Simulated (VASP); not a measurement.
VASP runs on NaBi (space group P4/mmm) share one base input (PBEsol GGA, plane waves, VASP's PBE PAW potentials (set 64)) and change the settings named in each case.

File POSCAR:
```
NaBi
1.0
  3.4052000000   0.0000000000   0.0000000000
  0.0000000000   3.4052000000   0.0000000000
  0.0000000000   0.0000000000   4.8671400000
Na Bi
1 1
Cartesian
  1.7026000000   1.7026000000   2.4335700000
  0.0000000000   0.0000000000   0.0000000000
```

**INCAR**
```
! general
SYSTEM  = NaBi
PREC    = Accurate
ENCUT   = 300   ! plane-wave cut-off (eV)
LREAL   = .FALSE.   ! projection in real space or not
LASPH   = .TRUE.

! electronic loop
EDIFF   = 1E-6
NELM    = 100
ALGO    = Normal
LMAXMIX = 4   ! l cut-off of mixed one-centre charges

! smearing
ISMEAR  = -1
SIGMA   = 0.1   ! width (eV)

! functional
GGA     = PS

! ions
ISIF    = 2

! output
LWAVE   = .FALSE.
LCHARG  = .FALSE.
```

### KPOINTS
```
kpoints
0
gamma
 10 10 7
```

POTCAR, in this order: Na_pv Bi_d (PBE.64 set). Program: vasp_std.

```json
[
 {"change": "base run", "E(σ→0) (eV/atom)": "-3.1671", "pressure (GPa)": "-0.66", "−TS (eV)": "-0.0269"},
 {"change": "GGA removed, POTCAR Na_pv Bi_d (LDA.64 set)", "E(σ→0) (eV/atom)": "-3.3434", "pressure (GPa)": "?", "−TS (eV)": "-0.0269"},
 {"change": "GGA_COMPAT = .FALSE., LNONCOLLINEAR = .TRUE., LSORBIT = .TRUE., MAGMOM = 0.0 0.0 0.0 0.0 0.0 0.0, program vasp_ncl", "E(σ→0) (eV/atom)": "-3.5828", "pressure (GPa)": "-0.14", "−TS (eV)": "-0.0239"},
 {"change": "KPOINTS 5×5×3 Γ-centred mesh", "E(σ→0) (eV/atom)": "-3.0685", "pressure (GPa)": "-0.01", "−TS (eV)": "-0.0465"}
]
```

Problem. What belongs in the gaps?

Solution. 
- GGA removed, POTCAR Na_pv Bi_d (LDA.64 set), pressure (GPa): -2.03

Energies of different potentials or functionals have different zeros.  Unless said otherwise, spin-orbit coupling is left out, though it shifts the bands of the heavy elements here. At 300 eV the pressure can carry a Pulay error.

Left out are runs that ran out of time, are held back, or changed the cell or the kind of run, fixed moments of cells without a moment, rows past the twelfth, gaps on odd meshes, pressures of charged cells and columns that move by less than the noise.

The structure comes from a computed database's NaBi entry (P4/mmm); how it stands against other phases isn't given here. The cell was not relaxed at this level.
